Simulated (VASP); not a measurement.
The input files below ask for HSE06 screened hybrid (exact exchange on a k-mesh reduced by 3x3x1) with D3 dispersion (Becke-Johnson damping), VASP's PBE PAW potentials (set 64) (plane waves; VASP).

A VASP calculation is set up with these files.

### POSCAR
```
WS2, 2 layers
1.0
  3.1544614706   0.0000000000   0.0000000000
 -1.5772307353   2.7318437470   0.0000000000
  0.0000000000   0.0000000000  25.2423658239
W S
2 4
direct
  0.6666670000   0.3333330000   0.3784724745
  0.3333330000   0.6666670000   0.6215275255
  0.3333330000   0.6666670000   0.4408227764
  0.3333330000   0.6666670000   0.3160577902
  0.6666670000   0.3333330000   0.6839422098
  0.6666670000   0.3333330000   0.5591772236
```

KPOINTS:
```
Automatic mesh
0
Gamma
12 12 1
0 0 0
```

INCAR:
```
! general
SYSTEM   = WS2, 2 layers
PREC     = Normal
ENCUT    = 400   ! plane-wave cut-off (eV)
LREAL    = .FALSE.   ! projection in real space or not
LASPH    = .TRUE.
ISYM     = 3
SYMPREC  = 1E-4

! electronic loop
EDIFF    = 1E-5   ! SCF stop (eV)
NELM     = 50
NELMIN   = 4
ALGO     = Normal   ! blocked Davidson
LMAXMIX  = 6

! smearing
ISMEAR   = 0   ! Gaussian
SIGMA    = 0.05   ! width (eV)

! functional
GGA      = PE   ! PBE
IVDW     = 12
LHFCALC  = .TRUE.
AEXX     = 0.25
HFSCREEN = 0.2   ! 1/Angstrom
PRECFOCK = Fast

! ions
ISIF     = 0

! output
LWAVE    = .FALSE.
LCHARG   = .FALSE.
LVHAR    = .TRUE.

! other
NKREDX   = 3
NKREDY   = 3
```

POTCAR, in this order: W S (PBE.64 set). Program: vasp_std. Read from the step before: WAVECAR.

Output

File stdout:
```
 POSCAR found type information on POSCAR W S
 POSCAR found :  2 types and       6 ions
 Reading from existing POTCAR
 Reading from existing POTCAR

 -----------------------------------------------------------------------------
|                                                                             |
|     EEEEEEE  RRRRRR   RRRRRR   OOOOOOO  RRRRRR      ###     ###     ###     |
|     E        R     R  R     R  O     O  R     R     ###     ###     ###     |
|     E        R     R  R     R  O     O  R     R     ###     ###     ###     |
|     EEEEE    RRRRRR   RRRRRR   O     O  RRRRRR       #       #       #      |
|     E        R   R    R   R    O     O  R   R                               |
|     E        R    R   R    R   O     O  R    R      ###     ###     ###     |
|     EEEEEEE  R     R  R     R  OOOOOOO  R     R     ###     ###     ###     |
|                                                                             |
|     Unsupported xc functional, please specify VDW_S6, VDW_S8, VDW_A1        |
|     and VDW_A2 in the INCAR file.                                           |
|                                                                             |
|       ---->  I REFUSE TO CONTINUE WITH THIS SICK JOB ... BYE!!! <----       |
|                                                                             |
 -----------------------------------------------------------------------------
```

VASP stops with an error: Unsupported xc functional, please specify VDW_S6, VDW_S8, VDW_A1 and VDW_A2 in the INCAR file. ----> I REFUSE TO CONTINUE WITH THIS SICK JOB ... BYE!!! <----

The input asks for exact exchange on a reduced mesh (NKRED), but the run stops before the first electronic step.

The cell is a sheet with vacuum, built from WS2 (2H layered).
